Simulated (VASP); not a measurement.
# K2NaScF6 (P1) in VASP: a series of runs, part 3 of 3

VASP 6.6.1. Earlier steps stand in the parts before.

### Step 4. Molecular dynamics, PBE

INCAR reads:

```
ALGO = Normal
EDIFF = 1E-5
ENCUT = 520
GGA = PE
IBRION = 0
ISIF = 2
ISMEAR = 1
ISYM = 0
LANGEVIN_GAMMA = 10 10 10 10
LASPH = True
LCHARG = True
LREAL = False
LWAVE = False
MDALGO = 3
NELM = 100
NELMIN = 4
NSW = 30
POTIM = 1.0
PREC = Accurate
RANDOM_SEED = 513728 0 0
SIGMA = 0.15
TEBEG = 100.0
TEEND = 100.0
```

KPOINTS reads:

```
k-points
0
Gamma
  3 3 3
```

POSCAR reads:

```
K2NaScF6
1.0
    0.0217270000      4.2774400000      4.3735970000
    4.3148290000      0.0831160000      4.3122090000
    4.4019650000      4.3031890000     -0.0040210000
K Sc F Na
2 1 6 1
Direct
    0.2631930000      0.2497590000      0.2467680000
    0.7296190000      0.7673620000      0.7510550000
    0.0046920000      0.9982130000      0.9855430000
    0.7627740000      0.2317910000      0.2465530000
    0.2291840000      0.7608770000      0.2416120000
    0.2155750000      0.7781230000      0.7728590000
    0.7704420000      0.2336070000      0.7633540000
    0.2463450000      0.2373760000      0.7359100000
    0.7690710000      0.7623230000      0.2474730000
    0.5091730000      0.4975260000      0.5027410000
```

Potentials or basis: VASP PAW PBE potentials, release 64 (K_sv, Sc_sv, F, Na_pv).

Started as:

```bash
$ cat potpaw_PBE.64/K_sv/POTCAR potpaw_PBE.64/Sc_sv/POTCAR potpaw_PBE.64/F/POTCAR potpaw_PBE.64/Na_pv/POTCAR > POTCAR
$ mpirun -np 1 vasp_std > vasp.out
```

OUTCAR:

```text
EDIFF = 1E-5
   ENCUT = 520
   GGA = PE
   IBRION = 0
   ISIF = 2
   ISMEAR = 1
   ISYM = 0
   LASPH = True
   LREAL = False
   NELM = 100
   NELMIN = 4
   NSW = 30
   POTIM = 1.0
   PREC = Accurate
   TEBEG = 100.0

 ion  position               nearest neighbor table
   1  0.263  0.250  0.247-
   2  0.730  0.767  0.751-   3 3.62
   3  0.005  0.998  0.986-   6 1.88   7 1.94   5 2.05   9 2.06   8 2.09   4 2.15   2 3.62
   4  0.763  0.232  0.247-   3 2.15  10 2.27
   5  0.229  0.761  0.242-   3 2.05  10 2.30
   6  0.216  0.778  0.773-   3 1.88
   7  0.770  0.234  0.763-   3 1.94  10 2.22
   8  0.246  0.237  0.736-   3 2.09  10 2.28
   9  0.769  0.762  0.247-   3 2.06  10 2.28
  10  0.509  0.498  0.503-   7 2.22   4 2.27   8 2.28   9 2.28   5 2.30

IMPORTANT INFORMATION: All symmetrisations will be switched off!
NOSYMM: (Re-)initialisation of all symmetry stuff for point group C_1.

----------------------------------------------------------------------------------------

                                     Primitive cell

  volume of cell :     160.4729

  direct lattice vectors                    reciprocal lattice vectors
     0.021727000  4.277440000  4.373597000    -0.115636865  0.118397197  0.113425068
     4.314829000  0.083116000  4.312209000     0.117388124 -0.119973571  0.116752700
     4.401965000  4.303189000 -0.004021000     0.112677580  0.117014339 -0.115001442

  length of vectors
     6.117623373  6.100803556  6.155870986     0.200636554  0.204462276  0.199032470

  position of ions in fractional coordinates (direct lattice)
     0.263193000  0.249759000  0.246768000
     0.729619000  0.767362000  0.751055000
     0.004692000  0.998213000  0.985543000
     0.762774000  0.231791000  0.246553000
     0.229184000  0.760877000  0.241612000
     0.215575000  0.778123000  0.772859000
     0.770442000  0.233607000  0.763354000
     0.246345000  0.237376000  0.735910000
     0.769071000  0.762323000  0.247473000
     0.509173000  0.497526000  0.502741000

  ion indices of the primitive-cell ions
   primitive index   ion index
                 1           1
                 2           2
                 3           3
                 4           4
                 5           5
                 6           6
                 7           7
                 8           8
                 9           9
                10          10

----------------------------------------------------------------------------------------

 KPOINTS: k-points

Automatic generation of k-mesh.
 Grid dimensions read from file:
 generate k-points for:    3    3    3

 Generating k-lattice:

  Cartesian coordinates                     Fractional coordinates (reciprocal lattice)
    -0.038545622  0.039465732  0.037808356     0.333333333  0.000000000 -0.000000000
     0.039129375 -0.039991190  0.038917567     0.000000000  0.333333333  0.000000000
     0.037559193  0.039004780 -0.038333814    -0.000000000  0.000000000  0.333333333

  Length of vectors
     0.066878851  0.068154092  0.066344157
[... 21 lines left out ...]
 -0.333333  0.333333  0.333333      2.000000
  0.000000 -0.333333  0.333333      2.000000
  0.333333 -0.333333  0.333333      2.000000
 -0.333333 -0.333333  0.333333      2.000000
   k-points           NKPTS =     14   k-points in BZ     NKDIM =     14   number of bands    NBANDS=     46
   number of dos      NEDOS =    301   number of ions     NIONS =     10
   total plane-waves  NPLWV = 110592
   dimension x,y,z NGX =    48 NGY =   48 NGZ =   48
   dimension x,y,z NGXF=    96 NGYF=   96 NGZF=   96
   ions per type =               2   1   6   1
   NGX,Y,Z   is equivalent  to a cutoff of  13.04, 13.08, 12.96 a.u.
   NGXF,Y,Z  is equivalent  to a cutoff of  26.09, 26.16, 25.93 a.u.
 SYSTEM =  unknown system
   PREC   = accura    normal or accurate (medium, high low for compatibility)
   ISTART =      0    job   : 0-new  1-cont  2-samecut
   ICHARG =      2    charge: 1-file 2-atom 10-const
   ISPIN  =      1    spin polarized calculation?
   LNONCOLLINEAR =      F non collinear calculations
   LSORBIT =      F    spin-orbit coupling
   LASPH  =      T    aspherical Exc in radial PAW
   ENCUT  =  520.0 eV  38.22 Ry    6.18 a.u.  11.37 11.34 11.45*2*pi/ulx,y,z
   NELM   =    100;   NELMIN=  4; NELMDL= -5     # of ELM steps
   EDIFF  = 0.1E-04   stopping-criterion for ELM
   LREAL  =      F    real-space projection
   EDIFFG = 0.1E-03   stopping-criterion for IOM
   NSW    =     30    number of steps for IOM
   IBRION =      0    ionic relax: 0-MD 1-quasi-New 2-CG
   NFREE  =      0    steps in history (QN), initial steepest desc. (CG)
   ISIF   =      2    stress and relaxation
   ISYM   =      0    0-nonsym 1-usesym 2-fastsym
   POTIM  = 1.0000    time-step for ionic-motion
   TEBEG  =  100.0;   TEEND  = 100.0 temperature during run
   PSTRESS=    0.0 pullay stress
   NELECT =      78.0000    total number of electrons
   NUPDOWN=      -1.0000    fix difference up-down
   EMIN   =  10.00;   EMAX   =-10.00  energy-range for DOS
   EFERMI =   0.00;   METHOD = LEGACY
   ISMEAR =     1;   SIGMA  =   0.15  broadening in eV -4-tet -1-fermi 0-gaus
   EFERMI_NEDOS =   21; number of points for ismear=-14 and -15
   IALGO  =     38    algorithm
   IMIX   =      4    mixing-type and parameters
     AMIX     =   0.40;   BMIX     =  1.00
     AMIX_MAG =   1.60;   BMIX_MAG =  1.00
  volume/ion in A,a.u.               =      16.05       108.29
  Fermi-wavevector in a.u.,A,eV,Ry     =   1.287180  2.432417 22.542556  1.656831
  Thomas-Fermi vector in A             =   2.419209
   LORBIT       =      0    0 simple, 1 ext, 2 COOP (PROOUT), +10 PAW based schemes
   GGA     = PE    functional components
   LHFCALC =     F    Hartree Fock is set to
   AEXX    =    0.0000 exact exchange contribution
   IVDW    =     0    specifies the selected vdW correction
   LEPSILON=     F    determine dielectric tensor
   LRPA    =     F    only Hartree local field effects (RPA)
 molecular dynamics for ions
 non-spin polarized calculation
 Methfessel and Paxton  Order N= 1 SIGMA  =   0.15
  energy-cutoff  :      520.00
  volume of cell :      160.47
 maximum number of plane-waves:      4339
 NGX is ok and might be reduce to    48
   NGX = 23   NGY = 23   NGZ = 23

--------------------------------------- Ionic step        1  -------------------------------------------

 number of electron      77.9999997 magnetization

 Free energy of the ion-electron system (eV)
  ---------------------------------------------------
  ext. energy  EPLUGINS =         0.00000000
  ---------------------------------------------------
  free energy    TOTEN  =       -53.31811244 eV

  energy without entropy =      -53.33324552  energy(sigma->0) =      -53.32315680

------------------------ aborting loop because EDIFF is reached ----------------------------------------

  FORCE on cell =-STRESS in cart. coord.  units (eV):
  Direction    XX          YY          ZZ          XY          YZ          ZX
  --------------------------------------------------------------------------------------
  -------------------------------------------------------------------------------------
  Total        1.7313650      2.1057492     -1.1907548     -0.9508904      0.2112574      0.6801274
  in kB       17.2861186     21.0240074    -11.8886126     -9.4937836      2.1092148      6.7904593
  external PRESSURE =       8.8071711 kB  Pullay stress =       0.0000000 kB
[... 139 lines left out ...]
  ENERGY OF THE ELECTRON-ION-THERMOSTAT SYSTEM (eV)
  ---------------------------------------------------
% ion-electron   TOTEN  =       -53.358701  see above
  kinetic energy EKIN   =         0.161424
  kin. lattice  EKIN_LAT=         0.000000  (temperature  124.88 K)
  nose potential ES     =         0.000000
  nose kinetic   EPS    =         0.000000
  ---------------------------------------------------
  total energy   ETOTAL =       -53.197278 eV

[... ionic steps 4 to 27 ...]

--------------------------------------- Ionic step       28  -------------------------------------------

 number of electron      77.9999998 magnetization

------------------------ aborting loop because EDIFF is reached ----------------------------------------
[... 103 lines left out ...]
--------------------------------------- Ionic step       30  -------------------------------------------

 number of electron      77.9999997 magnetization

 Free energy of the ion-electron system (eV)
  ---------------------------------------------------
  ext. energy  EPLUGINS =         0.00000000
  ---------------------------------------------------
  free energy    TOTEN  =       -53.44338102 eV

  energy without entropy =      -53.45625752  energy(sigma->0) =      -53.44767318

 E-fermi :  -2.3129     XC(G=0):  -8.7255

 val. band max:       -2.3724550987   @ k =   0.0000   0.0000   0.0000
 cond. band min:       4.0026932279   @ k =   0.0000   0.0000   0.0000
 fundamental gap:      6.3751483266
 Fermi energy:        -2.3128570172

 k-point     1 :       0.0000    0.0000    0.0000
  band No.  band energies     occupation
      1     -48.6317      2.00000
      2     -28.8637      2.00000
      3     -28.8350      2.00000
      4     -27.5371      2.00000
      5     -27.4900      2.00000
      6     -27.4780      2.00000
[... 718 lines left out ...]
  ENERGY OF THE ELECTRON-ION-THERMOSTAT SYSTEM (eV)
  ---------------------------------------------------
% ion-electron   TOTEN  =       -53.443381  see above
  kinetic energy EKIN   =         0.132620
  kin. lattice  EKIN_LAT=         0.000000  (temperature  102.60 K)
  nose potential ES     =         0.000000
  nose kinetic   EPS    =         0.000000
  ---------------------------------------------------
  total energy   ETOTAL =       -53.310761 eV
```

Wall time 13 min (1 thread of AMD EPYC 9R45 (Zen 5), shared host); peak memory 0.48 GiB.

Step by step:
```
step  potential energy change (eV)  largest force (eV/Å)  pressure (GPa)  volume (Å³)  temperature (K)
   1                        0.0000                2.7498            0.88       160.47              105
   2                       -0.0195                2.5947            0.77       160.47              115
   3                       -0.0406                2.4155            0.66       160.47              125
   4                       -0.0628                2.2205            0.53       160.47              143
   5                       -0.0869                2.0044            0.40       160.47              167
   6                       -0.1104                1.7817            0.25       160.47              189
   7                       -0.1330                1.5527            0.12       160.47              210
   8                       -0.1533                1.3202           -0.02       160.47              217
   9                       -0.1704                1.1016           -0.16       160.47              222
  10                       -0.1847                0.8976           -0.27       160.47              225
  11                       -0.1954                0.7185           -0.39       160.47              225
  12                       -0.2037                0.6471           -0.47       160.47              229
  13                       -0.2092                0.6466           -0.55       160.47              224
  14                       -0.2121                0.6368           -0.62       160.47              216
  15                       -0.2126                0.6246           -0.67       160.47              219
  16                       -0.2113                0.6138           -0.71       160.47              217
  17                       -0.2082                0.6135           -0.73       160.47              203
  18                       -0.2036                0.6986           -0.73       160.47              191
  19                       -0.1981                0.7903           -0.73       160.47              180
  20                       -0.1913                0.8902           -0.71       160.47              169
  21                       -0.1840                0.9865           -0.70       160.47              153
  22                       -0.1767                1.0828           -0.67       160.47              142
  23                       -0.1695                1.1801           -0.62       160.47              137
  24                       -0.1626                1.2724           -0.58       160.47              132
  25                       -0.1557                1.3587           -0.54       160.47              125
  26                       -0.1489                1.4378           -0.50       160.47              118
  27                       -0.1424                1.5053           -0.44       160.47              114
  28                       -0.1351                1.5779           -0.39       160.47              105
  29                       -0.1300                1.6322           -0.33       160.47              101
  30                       -0.1253                1.6788           -0.27       160.47              103
```

Caveat: the k points lie up to 0.43 Å⁻¹ apart.

### Step 5. The runs side by side

| task | cell | gap on the mesh (eV) | pressure (GPa) | largest force (eV/Å) |
| --- | --- | --- | --- | --- |
| single point | as given, atomic positions A | 6.44 | -0.4 | 1.70 |
| single point | as given, atomic positions B | 6.51 | -1.1 | 0.71 |
| molecular dynamics | as given, atomic positions C | - | - | - |

Alike in all rows: level PBE; potentials or basis VASP PAW PBE potentials, release 64 (K_sv, Sc_sv, F, Na_pv); no spin polarisation; k mesh 3 × 3 × 3; cutoff (eV) 520; smearing methfessel-paxton 0.15 eV.

Caveats: all runs use coarse meshes; forces of over 1 eV/Å act on the atoms, so gaps and moduli don't describe the material at rest (at least some runs).

Absolute energies hang on the potentials; compare differences alone.
